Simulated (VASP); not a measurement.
```
CELL_PARAMETERS angstrom
      9.31125     0.00000     0.00000
      0.00000     9.31125     0.00000
      0.00000     0.00000     8.90603
ATOMIC_POSITIONS crystal
  Ti 0.00000 0.00000 0.00000
  Ti 0.25000 0.25000 0.16667
  Ti 0.00000 0.00000 0.33333
  Ti 0.25000 0.25000 0.50000
  Ti 0.00000 0.00000 0.66667
  Ti 0.25000 0.25000 0.83333
  Ti 0.00000 0.50000 0.00000
  Ti 0.25000 0.75000 0.16667
  Ti 0.00000 0.50000 0.33333
  Ti 0.25000 0.75000 0.50000
  Ti 0.00000 0.50000 0.66667
  Ti 0.25000 0.75000 0.83333
  Ti 0.50000 0.00000 0.00000
  Ti 0.75000 0.25000 0.16667
  Ti 0.50000 0.00000 0.33333
  Ti 0.75000 0.25000 0.50000
  Ti 0.50000 0.00000 0.66667
  Ti 0.75000 0.25000 0.83333
  Ti 0.50413 0.49611 0.99836
  Ti 0.75000 0.75000 0.16667
  Ti 0.75000 0.75000 0.50000
  Ti 0.49542 0.50343 0.66735
  Ti 0.75000 0.75000 0.83333
  O  0.15250 0.15250 0.00000
  O  0.40250 0.09750 0.16667
  O  0.09750 0.40250 0.16667
  O  0.34750 0.34750 0.00000
  O  0.15250 0.15250 0.33333
  O  0.40250 0.09750 0.50000
  O  0.09750 0.40250 0.50000
  O  0.35102 0.34503 0.32961
  O  0.15250 0.15250 0.66667
  O  0.40250 0.09750 0.83333
  O  0.09750 0.40250 0.83333
  O  0.34750 0.34750 0.66667
  O  0.15250 0.65250 0.00000
  O  0.39986 0.60139 0.16874
  O  0.09750 0.90250 0.16667
  O  0.34750 0.84750 0.00000
  O  0.15250 0.65250 0.33333
  O  0.40739 0.60062 0.49979
  O  0.09750 0.90250 0.50000
  O  0.34750 0.84750 0.33333
  O  0.15250 0.65250 0.66667
  O  0.40250 0.59750 0.83333
  O  0.09750 0.90250 0.83333
  O  0.34750 0.84750 0.66667
  O  0.65250 0.15250 0.00000
  O  0.90250 0.09750 0.16667
  O  0.60214 0.40198 0.16545
  O  0.84750 0.34750 0.00000
  O  0.65250 0.15250 0.33333
  O  0.90250 0.09750 0.50000
  O  0.59748 0.40037 0.50246
  O  0.84750 0.34750 0.33333
  O  0.65250 0.15250 0.66667
  O  0.90250 0.09750 0.83333
  O  0.59750 0.40250 0.83333
  O  0.84750 0.34750 0.66667
  O  0.65250 0.65250 0.00000
  O  0.90250 0.59750 0.16667
  O  0.59750 0.90250 0.16667
  O  0.84750 0.84750 0.00000
  O  0.65317 0.64973 0.33156
  O  0.90250 0.59750 0.50000
  O  0.59750 0.90250 0.50000
  O  0.84750 0.84750 0.33333
  O  0.65250 0.65250 0.66667
  O  0.90250 0.59750 0.83333
  O  0.59750 0.90250 0.83333
  O  0.84750 0.84750 0.66667
  Nb 0.49958 0.50221 0.33851
```
Cell charge -1.

These are PBE GGA, VASP's PBE PAW potentials (set 64) (plane waves; VASP) values and carry that method's errors. Settings: PREC = Normal, LREAL = Auto, ISYM = 0, NELECT = 394.0, EDIFF = 1E-5, 400 eV cut-off, 1×1×1 Γ-centred mesh, Gaussian smearing of 0.050 eV, potentials Ti O Nb_sv.

At this cut-off the stress carries a Pulay error, which pulls relaxed volumes low. The cell is charged, with a uniform compensating background. The supercell is sampled at Γ alone, which is coarse: total energies, pressure and levels can be off, energies of defects by several tenths of an eV.

Task: The ions are relaxed. What does this cell relax into?

Result: 
```
CELL_PARAMETERS angstrom
      9.31125     0.00000     0.00000
      0.00000     9.31125     0.00000
      0.00000     0.00000     8.90603
ATOMIC_POSITIONS crystal
  Ti 0.00065 0.99920 0.99905
  Ti 0.24729 0.24738 0.16459
  Ti 0.99989 0.00008 0.33315
  Ti 0.24728 0.24733 0.50167
  Ti 0.99940 0.00065 0.66789
  Ti 0.25201 0.25211 0.83323
  Ti 0.99993 0.49989 0.99997
  Ti 0.24738 0.75253 0.16630
  Ti 0.00008 0.50004 0.33334
  Ti 0.24634 0.75402 0.50038
  Ti 0.00016 0.49998 0.66670
  Ti 0.24853 0.75144 0.83341
  Ti 0.50007 0.00007 0.99997
  Ti 0.75361 0.24665 0.16636
  Ti 0.49990 0.99999 0.33327
  Ti 0.75281 0.24700 0.50042
  Ti 0.49996 0.99988 0.66671
  Ti 0.75153 0.24851 0.83330
  Ti 0.50061 0.49949 0.99633
  Ti 0.75285 0.75288 0.16468
  Ti 0.75275 0.75276 0.50191
  Ti 0.49921 0.50044 0.67140
  Ti 0.74786 0.74796 0.83316
  O  0.15176 0.15161 0.99945
  O  0.40159 0.09801 0.16659
  O  0.09855 0.40160 0.16682
  O  0.34870 0.34810 0.00072
  O  0.15132 0.15139 0.33331
  O  0.40179 0.09826 0.50004
  O  0.09859 0.40167 0.49970
  O  0.34847 0.34751 0.33335
  O  0.15183 0.15155 0.66697
  O  0.40181 0.09812 0.83322
  O  0.09828 0.40154 0.83332
  O  0.34794 0.34887 0.66589
  O  0.15208 0.65194 0.00007
  O  0.40146 0.59867 0.16630
  O  0.09822 0.90176 0.16668
  O  0.34815 0.84800 0.00003
  O  0.15250 0.65193 0.33354
  O  0.40180 0.59954 0.50025
  O  0.09811 0.90212 0.50021
  O  0.34790 0.84818 0.33321
  O  0.15254 0.65180 0.66662
  O  0.40165 0.59857 0.83400
  O  0.09832 0.90163 0.83313
  O  0.34801 0.84814 0.66700
  O  0.65202 0.15217 0.00003
  O  0.90213 0.09812 0.16641
  O  0.59960 0.40149 0.16611
  O  0.84833 0.34789 0.99980
  O  0.65185 0.15235 0.33316
  O  0.90178 0.09816 0.50010
  O  0.59880 0.40098 0.50119
  O  0.84794 0.34812 0.33355
  O  0.65220 0.15177 0.66685
  O  0.90184 0.09827 0.83350
  O  0.59864 0.40162 0.83319
  O  0.84818 0.34797 0.66668
  O  0.65200 0.65183 0.00070
  O  0.90215 0.59843 0.16662
  O  0.59851 0.90159 0.16680
  O  0.84865 0.84842 0.99951
  O  0.65311 0.65170 0.33333
  O  0.90209 0.59839 0.50005
  O  0.59835 0.90147 0.49972
  O  0.84887 0.84891 0.33336
  O  0.65186 0.65184 0.66599
  O  0.90227 0.59837 0.83321
  O  0.59855 0.90191 0.83336
  O  0.84860 0.84840 0.66701
  Nb 0.50038 0.49991 0.33399
```
Cell charge -1.

Task: How much energy does the relaxation gain?

Result: The energy (σ→0) changes by -4.5 meV/atom, in 13 ionic steps.

```csv
step,E(σ→0) (eV),max force (eV/Å),pressure (GPa),volume (Å³)
1,-631.7290,1.942,-1.50,772.15
2,-631.8189,2.029,-1.78,772.15
3,-631.9828,0.424,-1.79,772.15
4,-632.0343,0.233,-2.05,772.15
5,-632.0343,0.235,-2.05,772.15
6,-632.0469,0.129,-2.08,772.15
7,-632.0470,0.131,-2.08,772.15
8,-632.0524,0.055,-2.04,772.15
9,-632.0527,0.067,-2.02,772.15
10,-632.0528,0.078,-2.01,772.15
11,-632.0545,0.047,-2.00,772.15
12,-632.0544,0.044,-2.00,772.15
13,-632.0555,0.027,-2.02,772.15
```

The cell is a supercell with a defect, built from TiO2 (rutile): Nb_Ti, charge -1. The run is not spin-polarised, so no state with unpaired spins was tried.
